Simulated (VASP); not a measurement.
All values below come from PBE GGA, VASP's PBE PAW potentials (set 64) (plane waves; VASP 6.6.1).

A VASP calculation is set up with these files.

### POSCAR
```
Er
1
    3.4958700000     0.0000000000     0.0000000000
   -1.7479350000     3.0275120000     0.0000000000
    0.0000000000     0.0000000000    11.2479850000
Er
4
Direct
 -0.0039540000   0.0060080000   0.0049450000
  0.0123290000   0.0083950000   0.4973820000
  0.3296650000   0.6724430000   0.2521350000
  0.6619610000   0.3131550000   0.7455380000
```

INCAR:
```
ALGO=Normal
EDIFF=1E-6
ENCUT=300
GGA=PE
ISIF=2
ISMEAR=0
ISPIN=2
LASPH=.TRUE.
LCHARG=.FALSE.
LMAXMIX=6
LORBIT=11
LREAL=.FALSE.
LWAVE=.FALSE.
MAGMOM=3.0 3.0 3.0 3.0
NELM=100
PREC=Accurate
SIGMA=0.136
SYSTEM=Er
```

KPOINTS:
```
Automatic mesh
0
gamma
6 6 2
```

POTCAR, in this order: Er (PBE.64 set). Program: vasp_std.

The resulting files:

### OUTCAR
```
 ion  position               nearest neighbor table
   1  0.996  0.006  0.005-   3 3.44   3 3.44   3 3.44   4 3.50   4 3.55   4 3.59
   2  0.012  0.008  0.497-   3 3.39   3 3.41   4 3.42   4 3.43   3 3.45   4 3.50
   3  0.330  0.672  0.252-   2 3.39   2 3.41   1 3.44   1 3.44   1 3.44   2 3.45
   4  0.662  0.313  0.746-   2 3.42   2 3.43   2 3.50   1 3.50   1 3.55   1 3.59
  LATTYP: Found a hexagonal cell.
 ALAT       =     3.4958700000
 C/A-ratio  =     3.2175066579
 Subroutine PRICEL returns:
 Original cell was already a primitive cell.
 Subroutine GETGRP returns: Found  1 space group operations
The static configuration has the point symmetry C_1 .
The dynamic configuration has the point symmetry C_1 .
The overall configuration has the point symmetry C_1 .
 Subroutine INISYM returns: Found  1 space group operations
 Subroutine IBZKPT returns following result:
 Found     40 irreducible k-points:

 Following reciprocal coordinates:
            Coordinates               Weight
  0.000000  0.000000  0.000000      1.000000
  0.166667  0.000000  0.000000      2.000000
  0.000000  0.166667  0.000000      2.000000
 -0.166667  0.166667  0.000000      2.000000
  0.333333  0.000000  0.000000      2.000000
...
```

File OSZICAR:
```
...
DAV:  12    -0.914419661039E+02    0.78305E+02   -0.81048E+02 13240   0.568E+01    0.534E+02
DAV:  13    -0.106560270641E+03   -0.15118E+02   -0.76915E+01 17248   0.388E+01    0.458E+02
DAV:  14    -0.917445909580E+02    0.14816E+02   -0.21285E+01 14120   0.299E+01    0.217E+02
DAV:  15    -0.796244499679E+02    0.12120E+02   -0.20237E+02 11640   0.104E+02    0.382E+02
DAV:  16    -0.626598597003E+02    0.16965E+02   -0.85934E+01 17054   0.419E+01    0.259E+02
DAV:  17    -0.327820153760E+02    0.29878E+02   -0.13601E+02 12454   0.745E+01    0.214E+02
DAV:  18    -0.196661375318E+02    0.13116E+02   -0.97384E+01 14568   0.521E+01    0.122E+02
DAV:  19    -0.289527937366E+02   -0.92867E+01   -0.37520E+01 13934   0.982E+01    0.132E+02
DAV:  20    -0.198189701713E+02    0.91338E+01   -0.36826E+01 14296   0.451E+01    0.102E+02
DAV:  21    -0.261755881736E+02   -0.63566E+01   -0.27402E+01 13976   0.658E+01    0.113E+02
DAV:  22    -0.286313194239E+02   -0.24557E+01   -0.48546E+00 17280   0.131E+01    0.109E+02
DAV:  23    -0.301924220355E+02   -0.15611E+01   -0.13823E+00 13808   0.206E+01    0.106E+02
DAV:  24    -0.340388710997E+02   -0.38464E+01   -0.27996E+00 13844   0.225E+01    0.102E+02
DAV:  25    -0.383761638536E+02   -0.43373E+01   -0.21293E+00 15438   0.188E+01    0.101E+02
DAV:  26    -0.420155752553E+02   -0.36394E+01   -0.16721E+00 16944   0.141E+01    0.101E+02
DAV:  27    -0.423571148939E+02   -0.34154E+00   -0.13619E+00 14872   0.157E+01    0.100E+02
DAV:  28    -0.426545398288E+02   -0.29742E+00   -0.10822E+00 15264   0.128E+01    0.101E+02
DAV:  29    -0.427874038713E+02   -0.13286E+00   -0.70603E-01 17232   0.726E+00    0.105E+02
DAV:  30    -0.421409843774E+02    0.64642E+00   -0.26378E-01 16560   0.466E+00    0.103E+02
DAV:  31    -0.418367155315E+02    0.30427E+00   -0.12873E-01 15376   0.619E+00    0.104E+02
DAV:  32    -0.418668345132E+02   -0.30119E-01   -0.31193E-01 13692   0.796E+00    0.103E+02
DAV:  33    -0.401450474922E+02    0.17218E+01   -0.95181E-01 10124   0.181E+01    0.104E+02
DAV:  34    -0.378035328459E+02    0.23415E+01   -0.39441E+00 13352   0.202E+01    0.990E+01
DAV:  35    -0.367498115806E+02    0.10537E+01   -0.55329E+00 14264   0.227E+01    0.991E+01
DAV:  36    -0.365109528977E+02    0.23886E+00   -0.76778E-01 16180   0.471E+00    0.990E+01
DAV:  37    -0.364470843151E+02    0.63869E-01   -0.12995E-01 17616   0.319E+00    0.993E+01
DAV:  38    -0.361360088726E+02    0.31108E+00   -0.47916E-02 17584   0.220E+00    0.989E+01
DAV:  39    -0.361343674862E+02    0.16414E-02   -0.19905E-02 18392   0.648E-01    0.989E+01
DAV:  40    -0.365225302293E+02   -0.38816E+00   -0.13072E-01 10628   0.266E+00    0.102E+02
DAV:  41    -0.352603261098E+02    0.12622E+01   -0.58069E+00 11368   0.155E+01    0.950E+01
DAV:  42    -0.352844832812E+02   -0.24157E-01   -0.13512E-01 14288   0.507E+00    0.948E+01
DAV:  43    -0.344491269089E+02    0.83536E+00   -0.23676E+00 13460   0.145E+01    0.961E+01
DAV:  44    -0.330036479199E+02    0.14455E+01   -0.22657E+00 13496   0.183E+01    0.976E+01
DAV:  45    -0.302511766502E+02    0.27525E+01   -0.27712E+00 15096   0.174E+01    0.950E+01
DAV:  46    -0.285264284100E+02    0.17247E+01   -0.57711E-01 16016   0.120E+01    0.895E+01
DAV:  47    -0.274631951472E+02    0.10632E+01   -0.31892E-01 17048   0.641E+00    0.871E+01
DAV:  48    -0.271330379284E+02    0.33016E+00   -0.65978E-01 14836   0.898E+00    0.855E+01
DAV:  49    -0.265957812165E+02    0.53726E+00   -0.11030E-01 14552   0.482E+00    0.839E+01
DAV:  50    -0.264670907203E+02    0.12869E+00   -0.63365E-02 17928   0.195E+00    0.837E+01
DAV:  51    -0.425759938474E+02   -0.16109E+02   -0.23270E+01 11584   0.933E+01    0.966E+01
DAV:  52    -0.423752953094E+02    0.20070E+00   -0.90993E+00 14460   0.391E+01    0.102E+02
DAV:  53    -0.424372707765E+02   -0.61975E-01   -0.13425E+00 16712   0.719E+00    0.104E+02
DAV:  54    -0.422095676575E+02    0.22770E+00   -0.18521E-01 18336   0.264E+00    0.104E+02
DAV:  55    -0.421681686571E+02    0.41399E-01   -0.43348E-02 18344   0.155E+00    0.104E+02
DAV:  56    -0.216999225748E+02    0.20468E+02   -0.50611E+01 10860   0.892E+01    0.926E+01
DAV:  57    -0.173441762988E+02    0.43557E+01   -0.14810E+01 13064   0.605E+01    0.919E+01
DAV:  58    -0.750503908621E+01    0.98391E+01   -0.84568E+00 13944   0.659E+01    0.965E+01
DAV:  59    -0.450148784983E+01    0.30036E+01   -0.39966E+00 16652   0.308E+01    0.101E+02
DAV:  60    -0.574210681869E+01   -0.12406E+01   -0.14066E+00 16652   0.129E+01    0.102E+02
DAV:  61    -0.255963873028E+02   -0.19854E+02   -0.39540E+01 12728   0.129E+02    0.117E+02
DAV:  62    -0.194039289301E+02    0.61925E+01   -0.13469E+01 16376   0.311E+01    0.970E+01
DAV:  63    -0.337527810620E+02   -0.14349E+02   -0.92032E+00 12880   0.815E+01    0.119E+02
DAV:  64    -0.339954388558E+02   -0.24266E+00   -0.43445E+00 17292   0.285E+01    0.113E+02
DAV:  65    -0.391707909995E+02   -0.51754E+01   -0.80861E+00 12660   0.570E+01    0.110E+02
DAV:  66    -0.431735288517E+02   -0.40027E+01   -0.18364E+01 13056   0.863E+01    0.111E+02
DAV:  67    -0.434426600573E+02   -0.26913E+00   -0.74759E+00 13636   0.631E+01    0.107E+02
DAV:  68    -0.416176686593E+02    0.18250E+01   -0.14912E+01 13272   0.703E+01    0.112E+02
DAV:  69    -0.408851932577E+02    0.73248E+00   -0.82159E+00 15312   0.437E+01    0.118E+02
DAV:  70    -0.406671562969E+02    0.21804E+00   -0.35163E+00 17796   0.115E+01    0.119E+02
DAV:  71    -0.362432688598E+02    0.44239E+01   -0.46203E+00 12686   0.449E+01    0.135E+02
DAV:  72    -0.386202040872E+02   -0.23769E+01   -0.29509E+00 15784   0.321E+01    0.137E+02
DAV:  73    -0.385911922575E+02    0.29012E-01   -0.99882E-01 18056   0.665E+00    0.139E+02
DAV:  74    -0.356092597898E+02    0.29819E+01   -0.26616E-01 15384   0.875E+00    0.138E+02
DAV:  75    -0.357154233720E+02   -0.10616E+00   -0.12828E-01 17464   0.205E+00    0.137E+02
DAV:  76    -0.369257260197E+02   -0.12103E+01   -0.64457E-01 12882   0.321E+01    0.138E+02
DAV:  77    -0.384288026509E+02   -0.15031E+01   -0.38639E-01 14670   0.116E+01    0.138E+02
DAV:  78    -0.379058262726E+02    0.52298E+00   -0.19352E-01 15712   0.602E+00    0.139E+02
DAV:  79    -0.374684501774E+02    0.43738E+00   -0.41038E-01 14196   0.851E+00    0.143E+02
DAV:  80    -0.381837432400E+02   -0.71529E+00   -0.98871E-01 14308   0.131E+01    0.148E+02
DAV:  81    -0.297661293112E+02    0.84176E+01   -0.53963E+01 13200   0.138E+02    0.128E+02
DAV:  82    -0.216807008046E+02    0.80854E+01   -0.22856E+01 17008   0.614E+01    0.991E+01
DAV:  83    -0.164809470437E+02    0.51998E+01   -0.92717E+00 16078   0.592E+01    0.924E+01
DAV:  84    -0.177201907889E+02   -0.12392E+01   -0.84978E+00 16292   0.538E+01    0.804E+01
DAV:  85    -0.190001683603E+02   -0.12800E+01   -0.35785E+00 15956   0.364E+01    0.785E+01
DAV:  86    -0.193302420286E+02   -0.33007E+00   -0.19124E+01 12562   0.755E+01    0.937E+01
DAV:  87    -0.213611597407E+02   -0.20309E+01   -0.49138E+00 14178   0.336E+01    0.975E+01
DAV:  88    -0.198762184366E+02    0.14849E+01   -0.20628E+00 14900   0.167E+01    0.989E+01
DAV:  89    -0.199224465183E+02   -0.46228E-01   -0.10342E+00 16386   0.119E+01    0.100E+02
DAV:  90    -0.191647301033E+02    0.75772E+00   -0.78434E-01 14964   0.725E+00    0.102E+02
DAV:  91    -0.173004983307E+02    0.18642E+01   -0.80409E+01 12950   0.100E+02    0.177E+02
DAV:  92    -0.212648401602E+02   -0.39643E+01   -0.17403E+01 15778   0.340E+01    0.114E+02
DAV:  93    -0.200092759952E+02    0.12556E+01   -0.95488E+00 15918   0.284E+01    0.699E+01
DAV:  94    -0.220362612681E+02   -0.20270E+01   -0.24159E+00 15316   0.301E+01    0.648E+01
DAV:  95    -0.209154858198E+02    0.11208E+01   -0.25367E+00 15816   0.224E+01    0.591E+01
DAV:  96    -0.218688507571E+02   -0.95336E+00   -0.85310E+00 12824   0.736E+01    0.621E+01
DAV:  97    -0.231100935496E+02   -0.12412E+01   -0.28937E+00 14508   0.480E+01    0.645E+01
DAV:  98    -0.211241228717E+02    0.19860E+01   -0.30342E+00 14884   0.411E+01    0.602E+01
DAV:  99    -0.194860729231E+02    0.16380E+01   -0.11574E+01 14156   0.478E+01    0.519E+01
DAV: 100    -0.194171273173E+02    0.68946E-01   -0.18528E+00 14792   0.275E+01
   1 F= -.19417127E+02 E0= -.19323494E+02  d E =-.187267E+00  mag=    10.5863
```

OUTCAR:
```
------------------------ aborting loop EDIFF was not reached (unconverged)  ----------------------------
  FORCE on cell =-STRESS in cart. coord.  units (eV):
  Direction    XX          YY          ZZ          XY          YZ          ZX
  --------------------------------------------------------------------------------------
  Total       18.0864315     20.7329907    -19.4212807    -11.7208311      6.9001981      5.4980921
  in kB      243.4151435    279.0337013   -261.3801309   -157.7440963     92.8658986     73.9957399
  external PRESSURE =      87.0229046 kB  Pullay stress =       0.0000000 kB
  volume of cell :      119.05
      direct lattice vectors                 reciprocal lattice vectors
     3.495870000  0.000000000  0.000000000     0.286051827  0.165152112  0.000000000
    -1.747935000  3.027512000  0.000000000     0.000000000  0.330304223  0.000000000
     0.000000000  0.000000000 11.247985000     0.000000000  0.000000000  0.088904813
 POSITION                                       TOTAL-FORCE (eV/Angst)
 -----------------------------------------------------------------------------------
      3.47155      0.01819      0.05562         0.012127     -0.012031      0.326037
      0.02843      0.02542      5.59455        -0.050966     -0.059878     -0.690400
     -0.02292      2.03583      2.83601         0.060778      0.037003     -0.683951
      1.76676      0.94808      8.38580        -0.021939      0.034906      1.048314
 -----------------------------------------------------------------------------------
    total drift:                               -0.044965     -0.072999     -0.472447
  FREE ENERGIE OF THE ION-ELECTRON SYSTEM (eV)
  ---------------------------------------------------
  free  energy   TOTEN  =       -19.4171273173 eV

  energy  without entropy=      -19.2298602973  energy(sigma->0) =      -19.32349381

 total charge

# of ion       s       p       d       f       tot
--------------------------------------------------
    1        2.142   5.756   0.494  12.379  20.771
    2        2.146   5.769   0.536  10.727  19.177
    3        2.141   5.749   0.492  11.334  19.717
    4        2.145   5.759   0.471   9.880  18.255
--------------------------------------------------
tot          8.574  23.032   1.994  44.320  77.919

 magnetization (x)

# of ion       s       p       d       f       tot
--------------------------------------------------
    1        0.002  -0.003   0.087   1.367   1.452
    2        0.003  -0.003   0.061   2.909   2.970
    3        0.002  -0.027   0.018   2.471   2.464
    4        0.007   0.004   0.118   3.859   3.988
--------------------------------------------------
tot          0.014  -0.030   0.284  10.606  10.874
```
(Selected blocks of OUTCAR.)

### stdout
```
...
DAV:  81    -0.297661293112E+02    0.84176E+01   -0.53963E+01 13200   0.138E+02    0.128E+02
DAV:  82    -0.216807008046E+02    0.80854E+01   -0.22856E+01 17008   0.614E+01    0.991E+01
DAV:  83    -0.164809470437E+02    0.51998E+01   -0.92717E+00 16078   0.592E+01    0.924E+01
DAV:  84    -0.177201907889E+02   -0.12392E+01   -0.84978E+00 16292   0.538E+01    0.804E+01
DAV:  85    -0.190001683603E+02   -0.12800E+01   -0.35785E+00 15956   0.364E+01    0.785E+01
DAV:  86    -0.193302420286E+02   -0.33007E+00   -0.19124E+01 12562   0.755E+01    0.937E+01
DAV:  87    -0.213611597407E+02   -0.20309E+01   -0.49138E+00 14178   0.336E+01    0.975E+01
DAV:  88    -0.198762184366E+02    0.14849E+01   -0.20628E+00 14900   0.167E+01    0.989E+01
DAV:  89    -0.199224465183E+02   -0.46228E-01   -0.10342E+00 16386   0.119E+01    0.100E+02
DAV:  90    -0.191647301033E+02    0.75772E+00   -0.78434E-01 14964   0.725E+00    0.102E+02
DAV:  91    -0.173004983307E+02    0.18642E+01   -0.80409E+01 12950   0.100E+02    0.177E+02
DAV:  92    -0.212648401602E+02   -0.39643E+01   -0.17403E+01 15778   0.340E+01    0.114E+02
DAV:  93    -0.200092759952E+02    0.12556E+01   -0.95488E+00 15918   0.284E+01    0.699E+01
DAV:  94    -0.220362612681E+02   -0.20270E+01   -0.24159E+00 15316   0.301E+01    0.648E+01
DAV:  95    -0.209154858198E+02    0.11208E+01   -0.25367E+00 15816   0.224E+01    0.591E+01
DAV:  96    -0.218688507571E+02   -0.95336E+00   -0.85310E+00 12824   0.736E+01    0.621E+01
DAV:  97    -0.231100935496E+02   -0.12412E+01   -0.28937E+00 14508   0.480E+01    0.645E+01
DAV:  98    -0.211241228717E+02    0.19860E+01   -0.30342E+00 14884   0.411E+01    0.602E+01
DAV:  99    -0.194860729231E+02    0.16380E+01   -0.11574E+01 14156   0.478E+01    0.519E+01
DAV: 100    -0.194171273173E+02    0.68946E-01   -0.18528E+00 14792   0.275E+01

 -----------------------------------------------------------------------------
|                                                                             |
|           W    W    AA    RRRRR   N    N  II  N    N   GGGG   !!!           |
|           W    W   A  A   R    R  NN   N  II  NN   N  G    G  !!!           |
|           W    W  A    A  R    R  N N  N  II  N N  N  G       !!!           |
|           W WW W  AAAAAA  RRRRR   N  N N  II  N  N N  G  GGG   !            |
|           WW  WW  A    A  R   R   N   NN  II  N   NN  G    G                |
|           W    W  A    A  R    R  N    N  II  N    N   GGGG   !!!           |
|                                                                             |
|     The electronic self-consistency was not achieved in the given           |
|     number of steps (NELM). The forces and other quantities evaluated       |
|     might not be reliable so examine the results carefully. If you find     |
|     spurious results, we suggest increasing NELM, if you were close to      |
|     convergence or switching to a different ALGO or adjusting the           |
|     density mixing parameters otherwise.                                    |
|                                                                             |
 -----------------------------------------------------------------------------

   1 F= -.19417127E+02 E0= -.19323494E+02  d E =-.187267E+00  mag=    10.5863
```

Convergence was not reached: within the last few of the 100 electronic steps the energy still jumps by more than 1 eV. The printed energy, forces, stress and moments are therefore snapshots of an unfinished run, not PBE results for Er.

The structure was generated: Er was put into an ordered model structure, which need not be its known phase. The cell was not relaxed at this level, atoms are displaced from their ideal sites. The k-mesh is coarse (spacing up to 0.35 per Å, 2π included), so the numbers may not be converged in it.
